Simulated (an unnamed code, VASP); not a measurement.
# Si7Ge in two plane-wave programs

Aim: how closely do two programs agree when they are given the same cell, functional and k mesh? The cell is invented: As first built, before any earlier steps moved the atoms (in the runner's words): ordered cell of the SiGe line on the Si structure. It may not be a known or stable phase. The cell is taken from a series of VASP runs on this material, whose earlier steps may have relaxed, scaled or displaced it; both programs get it as it stands.

Main program and level: unnamed code; plane waves, with VASP 6.6.1 beside it; relaxation of cell and atoms at LDA and zone-centre phonons at LDA.

### Step 1. The structure

It takes space group P-43m (No. 215, cubic). Conventional cell: a = 5.426 Å, b = 5.426 Å, c = 5.426 Å, α = 90.00°, β = 90.00°, γ = 90.00°. Nearest to Ge lie 4 Si at 2.37 Å. Nearest to Si lie 3 Si at 2.34 Å and 1 Ge at 2.37 Å. Nearest to Si lie 4 Si at 2.34 Å. As first built, before any earlier steps moved the atoms (in the runner's words): ordered cell of the SiGe line on the Si structure. Farther neighbours are not listed.

Structure file:

```xyz
8
Lattice="5.4262 0.0000 0.0000 0.0000 5.4262 0.0000 0.0000 0.0000 5.4262" Properties=species:S:1:pos:R:3 pbc="T T T"
Ge    2.7131    0.0000    2.7131
Si    1.3432    1.3699    1.3432
Si    2.7131    2.7131    0.0000
Si    1.3432    4.0563    4.0829
Si    0.0000    0.0000    0.0000
Si    4.0829    1.3699    4.0829
Si    0.0000    2.7131    2.7131
Si    4.0829    4.0563    1.3432
```

### Step 2. VASP: relaxation of cell and atoms, LDA

The relaxed volume is the usual yardstick between codes: its relative difference is about their pressure difference at one cell divided by the bulk modulus.

Lines of VASP's logs that name or quote its potential files are left out.

The input, INCAR:

```
SYSTEM = Si7Ge
PREC = Accurate
ENCUT = 500
EDIFF = 1E-07
NELM = 100
ISMEAR = 0
SIGMA = 0.03
LREAL = .FALSE.
ALGO = Normal
GGA = CA
NBANDS = 29
LORBIT = 11
LWAVE = .FALSE.
LCHARG = .FALSE.
KPAR = 8
NCORE = 2
IBRION = 2
NSW = 50
ISIF = 3
EDIFFG = -0.003
```

The input, POSCAR:

```
Si7Ge
1.0
    5.4261796241      0.0000000000      0.0000000000
    0.0000000000      5.4261796241      0.0000000000
    0.0000000000      0.0000000000      5.4261796241
Ge Si
1 7
Direct
    0.5000000000      0.0000000000      0.5000000000
    0.2475471977      0.2524528023      0.2475471977
    0.5000000000      0.5000000000      0.0000000000
    0.2475471977      0.7475471977      0.7524528023
    0.0000000000      0.0000000000      0.0000000000
    0.7524528023      0.2524528023      0.7524528023
    0.0000000000      0.5000000000      0.5000000000
    0.7524528023      0.7475471977      0.2475471977
```

The input, KPOINTS:

```
Automatic mesh
0
Gamma
4 4 4
0 0 0
```

PAW data sets: Ge_d and Si (LDA family, release 64).

The run is started by

```console
$ mpirun -np 16 vasp_std
```

Numbers of over 12 decimals in the logs are rounded to 6 here.

What it wrote:

```text
[banner, memory and clock lines left out]
running   16 mpi-ranks, on    1 nodes
 distrk:  each k-point on    2 cores,    8 groups
 distr:  one band on    2 cores,    1 groups

 POSCAR found type information on POSCAR GeSi
 POSCAR found :  2 types and       8 ions
 LDA part: xc-table for (Slater(with rela. corr.)+CA(PZ))
 , standard interpolation
 POSCAR, INCAR and KPOINTS ok, starting setup
 FFT: planning ... GRIDC
 FFT: planning ... GRID_SOFT
 FFT: planning ... GRID
 WAVECAR not read
 entering main loop
       N       E                     dE             d eps       ncg     rms          rms(c)
DAV:   1     0.231765779569E+03    0.23177E+03   -0.17197E+04   721   0.183E+03
DAV:   2    -0.131248552519E+02   -0.24489E+03   -0.23186E+03   638   0.453E+02
DAV:   3    -0.463109178339E+02   -0.33186E+02   -0.32503E+02   677   0.108E+02
DAV:   4    -0.478769980100E+02   -0.15661E+01   -0.15620E+01   774   0.265E+01
DAV:   5    -0.479126375442E+02   -0.35640E-01   -0.35625E-01   777   0.404E+00    0.984E+00
DAV:   6    -0.471912965298E+02    0.72134E+00   -0.38202E-01   673   0.262E+00    0.588E+00
DAV:   7    -0.468632986199E+02    0.32800E+00   -0.71250E-01   656   0.328E+00    0.438E-01
DAV:   8    -0.468642163096E+02   -0.91769E-03   -0.51429E-02   731   0.164E+00    0.178E-01
DAV:   9    -0.468644163499E+02   -0.20004E-03   -0.23652E-03   761   0.320E-01    0.113E-01
DAV:  10    -0.468644534601E+02   -0.37110E-04   -0.34364E-04   697   0.856E-02    0.471E-02
DAV:  11    -0.468644500535E+02    0.34066E-05   -0.27257E-05   751   0.303E-02    0.808E-03
DAV:  12    -0.468644480672E+02    0.19863E-05   -0.52789E-06   697   0.115E-02    0.364E-03
DAV:  13    -0.468644480871E+02   -0.19874E-07   -0.39709E-07   728   0.374E-03
   1 F= -.46864448E+02 E0= -.46864448E+02  d E =-.468644E+02
 curvature:   0.00 expect dE= 0.000E+00 dE for cont linesearch  0.000E+00
 trial: gam= 0.00000 g(F)=  0.475E-06 g(S)=  0.729E-06 ort = 0.000E+00 (trialstep = 0.100E+01)
 search vector abs. value=  0.120E-05
 reached required accuracy - stopping structural energy minimisation
```

From OUTCAR (step 2):

```text
ion  position               nearest neighbor table
   1  0.500  0.000  0.500-   2 2.37   4 2.37   6 2.37   8 2.37
   2  0.248  0.252  0.248-   3 2.34   5 2.34   7 2.34   1 2.37
   3  0.500  0.500  0.000-   2 2.34   4 2.34   6 2.34   8 2.34
   4  0.248  0.748  0.752-   3 2.34   5 2.34   7 2.34   1 2.37
   5  0.000  0.000  0.000-   2 2.34   4 2.34   6 2.34   8 2.34
   6  0.752  0.252  0.752-   3 2.34   5 2.34   7 2.34   1 2.37
   7  0.000  0.500  0.500-   2 2.34   4 2.34   6 2.34   8 2.34
   8  0.752  0.748  0.248-   3 2.34   5 2.34   7 2.34   1 2.37

  LATTYP: Found a simple cubic cell.
 ALAT       =     5.4261796241

 Subroutine GETGRP returns: Found 24 space group operations
 (whereof  8 operations were pure point group operations)

The static configuration has the point symmetry D_2d.
 The point group associated with its full space group is T_d .

 Found     10 irreducible k-points:

   k-points           NKPTS =     10   k-points in BZ     NKDIM =     10   number of bands    NBANDS=     29

   dimension x,y,z NGX =    40 NGY =   40 NGZ =   40
   dimension x,y,z NGXF=    80 NGYF=   80 NGZF=   80

   ENCUT  =  500.0 eV  36.75 Ry    6.06 a.u.   9.89  9.89  9.89*2*pi/ulx,y,z

   NELECT =      42.0000    total number of electrons

 k-points in reciprocal lattice and weights: Automatic mesh
   0.00000000  0.00000000  0.00000000       0.016
   0.25000000  0.00000000  0.00000000       0.094
   0.50000000  0.00000000  0.00000000       0.047
   0.25000000  0.25000000  0.00000000       0.188
   0.50000000  0.25000000  0.00000000       0.188
   0.50000000  0.50000000  0.00000000       0.047
   0.25000000  0.25000000  0.25000000       0.125
   0.50000000  0.25000000  0.25000000       0.188
   0.50000000  0.50000000  0.25000000       0.094
   0.50000000  0.50000000  0.50000000       0.016

 average (electrostatic) potential at core
       1 -73.7940       2 -84.9535       3 -84.8953       4 -84.9535       5 -84.8953
       6 -84.9535       7 -84.8953       8 -84.9535

 E-fermi :   5.9368

 k-point     1 :       0.0000    0.0000    0.0000
  band No.  band energies     occupation
    ...
     17       2.8991      2.00000
     18       2.8991      2.00000
     19       5.8053      2.00000
     20       5.8053      2.00000
     21       5.8053      2.00000
     22       6.0617      0.00000
     23       6.4515      0.00000
     24       6.4515      0.00000
     25       6.4515      0.00000
     26       6.5104      0.00000
    ...

 k-point     2 :       0.2500    0.0000    0.0000
  band No.  band energies     occupation
    ...
     17       3.1317      2.00000
     18       3.1317      2.00000
     19       4.3912      2.00000
     20       4.9824      2.00000
     21       4.9824      2.00000
     22       6.2835      0.00000
     23       7.1826      0.00000
     24       7.5993      0.00000
     25       7.7204      0.00000
     26       7.7204      0.00000
    ...

 k-point     3 :       0.5000    0.0000    0.0000
  band No.  band energies     occupation
    ...
     17       2.2895      2.00000
     18       3.8135      2.00000
     19       3.8135      2.00000
     20       3.9235      2.00000
     21       3.9235      2.00000
     22       6.7383      0.00000
     23       6.9081      0.00000
     24       8.8214      0.00000
     25       8.8404      0.00000
     26       9.9570      0.00000
    ...

  Total       -0.0063475     -0.0063475     -0.0063475      0.0000000      0.0000000     -0.0000000
  in kB       -0.0636546     -0.0636546     -0.0636546      0.0000000      0.0000000     -0.0000000
  external PRESSURE =      -0.0636546 kB  Pullay stress =       0.0000000 kB

  energy-cutoff  :      500.00
  volume of cell :      159.77
      direct lattice vectors                 reciprocal lattice vectors
     5.426179624  0.000000000  0.000000000     0.184291724  0.000000000  0.000000000
     0.000000000  5.426179624  0.000000000     0.000000000  0.184291724  0.000000000
     0.000000000  0.000000000  5.426179624     0.000000000  0.000000000  0.184291724

 POSITION                                       TOTAL-FORCE (eV/Angst)
 -----------------------------------------------------------------------------------
      2.71309      0.00000      2.71309        -0.000000     -0.000000      0.000000
      1.34324      1.36985      1.34324         0.000906     -0.000906      0.000906
      2.71309      2.71309      0.00000        -0.000000      0.000000     -0.000000
      1.34324      4.05633      4.08294         0.000906      0.000906     -0.000906
      0.00000      0.00000      0.00000        -0.000000      0.000000     -0.000000
      4.08294      1.36985      4.08294        -0.000906     -0.000906     -0.000906
      0.00000      2.71309      2.71309        -0.000000      0.000000     -0.000000
      4.08294      4.05633      1.34324        -0.000906      0.000906      0.000906
 -----------------------------------------------------------------------------------
    total drift:                               -0.000000     -0.000000     -0.000000

  FREE ENERGIE OF THE ION-ELECTRON SYSTEM (eV)
  ---------------------------------------------------
  free  energy   TOTEN  =       -46.8644480871 eV

  energy  without entropy=      -46.8644480871  energy(sigma->0) =      -46.86444809

 reached required accuracy - stopping structural energy minimisation

 total charge
# of ion       s       p       d       tot
------------------------------------------
    1        1.121   1.394  10.032  12.547
    2        0.760   0.946   0.000   1.706
    3        0.758   0.956   0.000   1.714
    4        0.760   0.946   0.000   1.706
    5        0.758   0.956   0.000   1.714
    6        0.760   0.946   0.000   1.706
    7        0.758   0.956   0.000   1.714
    8        0.760   0.946   0.000   1.706
--------------------------------------------------
tot          6.435   8.045  10.032  24.511

[... 3 further parts left out ...]
```

CONTCAR:

```
Si7Ge
   1.00000000000000
     5.4261796241000004    0.0000000000000000    0.0000000000000000
     0.0000000000000000    5.4261796241000004    0.0000000000000000
     0.0000000000000000    0.0000000000000000    5.4261796241000004
  Ge              Si
     1     7
Direct
     0.5000000000000000    0.0000000000000000    0.5000000000000000
     0.2475471977000012    0.2524528022999988    0.2475471977000012
     0.5000000000000000    0.5000000000000000    0.0000000000000000
     0.2475471977000012    0.7475471977000012    0.7524528022999988
     0.0000000000000000    0.0000000000000000    0.0000000000000000
     0.7524528022999988    0.2524528022999988    0.7524528022999988
     0.0000000000000000    0.5000000000000000    0.5000000000000000
     0.7524528022999988    0.7475471977000012    0.2475471977000012
```

The gap is read on the k-mesh alone, so it is an upper bound where the band edges lie off the mesh. The run keeps the 24 symmetry operations of its start, so it cannot find a distortion of lower symmetry.

### Step 3. The unnamed code: relaxation of cell and atoms, LDA

The unnamed code runs on its default PAW (the set named soft_2) files.

The same cell, functional (in two slightly different forms), mesh and smearing now go to the unnamed code, which takes its cutoff from its data sets.

The input, input.yaml:

```yaml
crystal:
  lattice:
    - [5.4261796241, 0.0, 0.0]
    - [0.0, 5.4261796241, 0.0]
    - [0.0, 0.0, 5.4261796241]
  atoms:
    - { symbol: Ge, position: [0.5, 0.0, 0.5] }
    - { symbol: Si, position: [0.2475471977, 0.2524528023, 0.2475471977] }
    - { symbol: Si, position: [0.5, 0.5, 0.0] }
    - { symbol: Si, position: [0.2475471977, 0.7475471977, 0.7524528023] }
    - { symbol: Si, position: [0.0, 0.0, 0.0] }
    - { symbol: Si, position: [0.7524528023, 0.2524528023, 0.7524528023] }
    - { symbol: Si, position: [0.0, 0.5, 0.5] }
    - { symbol: Si, position: [0.7524528023, 0.7475471977, 0.2475471977] }
hamiltonian:
  xc: lda
  pseudopotentials: { kind: paw }
kpoints:
  mp_grid: { grid: [4, 4, 4] }
scf:
  occupations: { method: gaussian, width: 0.03 }
relax:
  f_tol: 0.01
  max_steps: 60
  cell: { stress_tol: 0.05 }
output:
  forces: true
  stress: true
  write_density: true
  write_potential: true
  elf: true
  volumetric_format: npy
```

The run is started by

```console
$ dft run input.yaml --threads 4 --pin off --max-ram 9216MiB --backend cpu --events-out ev --progress --plain --runs-dir out
```

What it wrote:

```text
Engine: dft, aarch64-unknown-linux-gnu
Pseudopotentials: kind: paw
Pseudopotential: Ge, paw, valence charge 14, recommended cutoff 420 eV (normal), Ge.paw
Pseudopotential: Si, paw, valence charge 4, recommended cutoff 420 eV (normal), Si.paw
Functional definition: SPW92
  exchange = slater_x
  correlation = pw_c
Crystal: 8 atoms, lattice volume = 159.765 Å³
Basis set: ecut = 420 eV, 3119 PW (Γ)
Bands: 29, of which v1, the nominal top of the filled ones, is band 21 counted from 1 (20 counted from 0)
Symmetry: 24 space group operations
Space group: P-43m (ITA 215), of the structure as read, at distance tolerance 5.4e-5 Å
k-points: 10 of 64 (time reversal used)
Non-local potential: Ge, projectors of the file, l = 0: 2, l = 1: 2, l = 2: 3, l = 3: 1
Non-local potential: Si, projectors of the file, l = 0: 2, l = 1: 2, l = 2: 2
PAW form: soft (Blöchl's): semilocal exchange-correlation on the pseudo side does not see the compensation charge
PAW frozen core: Ge, regenerated for the run's functional, and the local potential with it (the file was generated under x = pbe(κ = 0.804, μ = 0.219515), c = pbe(β = 0.066725))
PAW frozen core: Si, regenerated for the run's functional, and the local potential with it (the file was generated under x = pbe(κ = 0.804, μ = 0.219515), c = pbe(β = 0.066725))
PAW one-centre angular grid: Ge, 590 points (default); XC on 64 Gauss nodes
PAW one-centre angular grid: Si, 110 points (default); XC on 64 Gauss nodes
Initial density: superposition of atomic densities (neutral atoms: chi_scale 0, normalization atom), corrected by the library's trained network
Initial wavefunctions: pseudopotential atomic-orbital guess
Functional: x = slater, c = lda
SCF iter   1: F=—  HF=-8476.212773 eV  |F-HF|=—  |Δ(HF+E_count)|=         —  Δρ=4.34e-3  dr2=2.21e-2  ethr=1.77e-3  ⟨swp⟩=7.4  Hψ=1474  notcnv=0
preconditioner: auto → Resta (q_TF=auto, 2.184 Å⁻¹)  ε∞=5.3  [insulator: Δε(μ)=0.275 eV  Ē_g=7.972 eV  σ=0.030 eV  W_gap=1.00  n_scr=26 (ndim 8)  ℏωp=16.6 eV  f_vac=0.000  D(μ)=0.00/eV (n_scr^D=0)  ε∞_Penn≈5.3]
SCF iter   2: F=—  HF=-8476.207930 eV  |F-HF|=—  |Δ(HF+E_count)|=   4.84e-3  Δρ=2.48e-3  dr2=6.36e-3  ethr=5.26e-5  ⟨swp⟩=1.8  Hψ=390  notcnv=0  defer=6
SCF iter   3: F=—  HF=-8476.206685 eV  |F-HF|=—  |Δ(HF+E_count)|=   1.24e-3  Δρ=5.57e-4  dr2=2.85e-4  ethr=1.52e-5  ⟨swp⟩=2.7  Hψ=471  notcnv=0  defer=6
SCF iter   4: F=—  HF=-8476.206329 eV  |F-HF|=—  |Δ(HF+E_count)|=   3.56e-4  Δρ=1.98e-4  dr2=4.23e-5  ethr=6.78e-7  ⟨swp⟩=2.0  Hψ=468  notcnv=0  defer=6
SCF iter   5: F=—  HF=-8476.206322 eV  |F-HF|=—  |Δ(HF+E_count)|=   6.63e-6  Δρ=7.50e-5  dr2=5.43e-6  ethr=1.01e-7  ⟨swp⟩=2.5  Hψ=396  notcnv=0  defer=6
SCF iter   6: F=—  HF=-8476.206318 eV  |F-HF|=—  |Δ(HF+E_count)|=   4.72e-6  Δρ=1.89e-5  dr2=4.67e-7  ethr=1.29e-8  ⟨swp⟩=2.2  Hψ=399  notcnv=0  defer=6
SCF iter   7: F=-8476.206317 eV  HF=-8476.206317 eV  |F-HF|=1.22e-8  |Δ(HF+E_count)|=   1.32e-7  Δρ=3.15e-6  dr2=1.06e-8  ethr=2.38e-10  ⟨swp⟩=8.0  Hψ=1762  notcnv=0
SCF 1 converged in 7 iterations: F = -8476.206317 eV  dr2 = 1.06e-8
  greatest PAW one-centre occupation: 0.998 electrons in one spin orbital (limit 2), on the Ge atom at site 0 (counted from 0), in its partial waves of l = 2
relax step   1: F+E_penalty+E_count = -8476.20631749 eV  Δ(F+E_penalty+E_count) = +0.000e0 eV  max|allowed force component| = 3.806e-3 eV/Å  Δτ_max = 0.0000 Å  P = -0.053 GPa  Ω = 159.765 Å³  (7 SCF iters, dr2 threshold 1.00e-7 eV, accepted)
[...]
relax step   2: F+E_penalty+E_count = -8476.20635634 eV  Δ(F+E_penalty+E_count) = -3.886e-5 eV  max|allowed force component| = 1.720e-4 eV/Å  Δτ_max = 0.0004 Å  P = -0.010 GPa  Ω = 159.693 Å³  energy of the carried Pulay correction = +1.932e-5 eV  (4 SCF iters, dr2 threshold 7.00e-9 eV, accepted)
[...]
relax step   3: F+E_penalty+E_count = -8476.20635634 eV  Δ(F+E_penalty+E_count) = -8.567e-10 eV  max|allowed force component| = 1.718e-4 eV/Å  Δτ_max = 0.0000 Å  P = -0.011 GPa  Ω = 159.693 Å³  stress off target by 1.05e-2 GPa  SCF on the basis re-selected at this cell (its energy is not comparable with the rows above)  (4 SCF iters)
basis re-selected at this cell: Δ(F+E_penalty+E_count) = -8.567e-10 eV, ΔP = -0.000 GPa vs the last step (what re-selecting the basis moved, of the pressure what is left beyond the Pulay correction that the steps carried, after the strain that the cell walked since its last selection, with what the two solves' SCF thresholds leave and, on support functions, any second-order correction that the steps lacked; it is no  [...]
SCF converged after 4 iterations
Free energy (F): -8476.206356 eV
Harris-Foulkes:  -8476.206356 eV  (|F-HF|=1.46e-11)
Internal energy: -8476.206356 eV  (E = F + TS)
E sigma→0 (E₀):  -8476.206356 eV
Fermi energy:    6.687599 eV
--- Per-component energies (eV) ---
  E_band       = -133.519765
  E_kinetic    = 397.662791
  E_local      = -3217.384282  (includes V_loc(G=0)·N_el)
  E_nonlocal   = 612.064157
  E_hartree    = 1404.683505
  E_xc         = -460.044156
  E_vxc        = -396.594224  (∫ρ·V_xc dr)
  E_paw        = -5345.168299  (= ΣΔE_a)
  E_vpaw       = -338.635365  (= ΣTr[D̂ρ^β])
  E_aug_tail   = 0.000380  (compensation charges beyond the density's cutoff)
  E_ewald      = -1870.519094
  E_core_change = 2.498641  (= ΣΔE_core)
  E_smearing   = -0.000000  (= −TS)
  E_closure    = -0.000000  (closes the sum)
  Σ components = -8476.206356   (vs F -8476.206356, Δ=0.00e0)
--- Forces (eV/Å), atoms counted from 1 ---
  atom   1  Ge     0.00000000     0.00000000    -0.00000000
  atom   2  Si    -0.00017178     0.00017178    -0.00017178
  atom   3  Si     0.00000000     0.00000000    -0.00000000
  atom   4  Si    -0.00017178    -0.00017178     0.00017178
  atom   5  Si     0.00000000     0.00000000    -0.00000000
  atom   6  Si     0.00017178     0.00017178     0.00017178
  atom   7  Si     0.00000000     0.00000000    -0.00000000
  atom   8  Si     0.00017178    -0.00017178    -0.00017178
  max |Σ_I F_I| component: 1.11e-16 eV/Å
--- Stress (GPa, compression-positive) ---
       -0.010538      -0.000000       0.000000
       -0.000000      -0.010538       0.000000
        0.000000       0.000000      -0.010538
  P = ⅓ Tr σ = -0.0105 GPa (-0.105 kbar)
--- Band table (eV; the first three rows and the last of 10) ---
  k-point 0: bands = [... 17 lower, 3.6506, 6.5572, 6.5572, 6.5572, 6.8143, 7.2042, 7.2042, 7.2042, ... 4 higher]
  k-point 1: bands = [... 17 lower, 3.8832, 5.1363, 5.7342, 5.7342, 7.0355, 7.9363, 8.3514, 8.4733, ... 4 higher]
  k-point 2: bands = [... 17 lower, 4.5657, 4.5657, 4.6748, 4.6748, 7.4904, 7.6602, 9.5739, 9.5916, ... 4 higher]
  k-point 9: bands = [... 17 lower, 5.2749, 5.4397, 5.4397, 5.4397, 7.5303, 8.0012, 8.0012, 8.0012, ... 4 higher]
--- Relaxed structure (2 steps of the walk, 2 accepted, 1 SCFs on fresh bases) ---
  F+E_penalty+E_count = -8476.20635634 eV   max|allowed force component| = 1.718e-4 eV/Å   (the final SCF, on the basis selected at the relaxed cell)
  cell:  # Å, volume = 159.6928 Å³
    - [5.425359, 0, 0]
    - [0, 5.425359, 0]
    - [0, 0, 5.425359]
  atoms:
    - { symbol: Ge, position: [0.5, 0, 0.5] }
    - { symbol: Si, position: [0.247591, 0.252409, 0.247591] }
    - { symbol: Si, position: [0.5, 0.5, 0] }
    - { symbol: Si, position: [0.247591, 0.747591, 0.752409] }
    - { symbol: Si, position: [0, 0, 0] }
    - { symbol: Si, position: [0.752409, 0.252409, 0.752409] }
    - { symbol: Si, position: [0, 0.5, 0.5] }
    - { symbol: Si, position: [0.752409, 0.747591, 0.247591] }
```

It took 2.7 s on 4 threads of Arm Neoverse V2, shared host; peak memory 0.42 GiB; 9.8 s of CPU time.

### Step 4. Side by side

Known differences besides the potentials themselves: the two LDA forms differ slightly; both relaxations stop at a tolerance, which leaves soft axes loose, and VASP keeps its plane-wave basis; the cutoff is 420 eV in the unnamed code and 500 eV in VASP; VASP's log shows a relativistic correction to its local exchange, the unnamed code's none; the unnamed code adds a Pulay correction to the stress that steers its cell, VASP none. Total energies have different zeros and are not compared.

The two programs side by side:

```
                                         quantity  unnamed   VASP  difference
                                      volume (Å³)  159.69  159.77     -0.05 %
edge a after relaxation, in the typed setting (Å)   5.425   5.426     -0.01 %
```

The walks stopped with -0.01 GPa left in the unnamed code and -0.01 GPa in VASP; each walk ends within a tolerance, so the volume difference is uncertain by about these residues over the bulk modulus, most in soft cells.

(Continued in part 2 of 2.)

[Lines on the potential files, build, host, timing and source positions are cut from VASP's logs without a mark.]

[Logs are printed without paths, hosts, clocks, repeated set-up lines and the standing remarks that a program may print on its own settings, such as how far it seeks lower states.]

[Hosts, paths, dates, database ids (printed as entryN), source tags and the programs' standing remarks are cut or masked in the printed files.]
